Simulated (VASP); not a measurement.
Computed with PBE GGA, VASP's PBE PAW potentials (set 64) (plane waves; VASP).

VASP input:

POSCAR:
```
CdTe
1.0
  0.0000000000   3.3288769776   3.3288769776
  3.3040962557   0.0247807219   3.3040962557
  3.3040962557   3.3040962557   0.0247807219
Cd Te
1 1
direct
  1.0000000000   0.0000000000   0.0000000000
  0.2500000000   0.2500000000   0.2500000000
```

File KPOINTS:
```
Regular mesh
0
Gamma
6 6 6
0 0 0
```

**INCAR**
```
SYSTEM = CdTe
PREC = Accurate
ENCUT = 480
EDIFF = 1E-7
NELM = 100
ALGO = Normal
LREAL = .FALSE.
LASPH = .TRUE.
ISMEAR = 0
SIGMA = 0.05
GGA = PE
LMAXMIX = 4
LWAVE = .FALSE.
LCHARG = .FALSE.
ISIF = 2
```

POTCAR, in this order: Cd Te (PBE.64 set). Program: vasp_std.

Unless said otherwise, spin-orbit coupling is left out, though it shifts the bands of the heavy elements here.

Estimate the energy per atom (σ→0), band gap (on the k-mesh).

- energy per atom (σ→0): -231.8 kJ/mol-atom
- band gap (on the k-mesh): 0.58 eV

File OSZICAR:
```
...
DAV:   8    -0.480441220980E+01   -0.86041E-03   -0.10068E-02  1266   0.137E+00    0.482E-01
DAV:   9    -0.480476443690E+01   -0.35223E-03   -0.99889E-04  1411   0.359E-01    0.105E-01
DAV:  10    -0.480483457608E+01   -0.70139E-04   -0.12684E-04  1281   0.117E-01    0.518E-02
DAV:  11    -0.480488021611E+01   -0.45640E-04   -0.88001E-05  1259   0.644E-02    0.351E-02
DAV:  12    -0.480487904398E+01    0.11721E-05   -0.34450E-06  1433   0.163E-02    0.200E-02
DAV:  13    -0.480487889600E+01    0.14798E-06   -0.66512E-07  1271   0.440E-03    0.120E-02
DAV:  14    -0.480487892313E+01   -0.27128E-07   -0.95978E-07  1291   0.660E-03
   1 F= -.48048789E+01 E0= -.48048789E+01  d E =-.574167E-16
```

The compound is CdTe in the zinc blende structure. This cell was strained or had an atom moved on purpose.
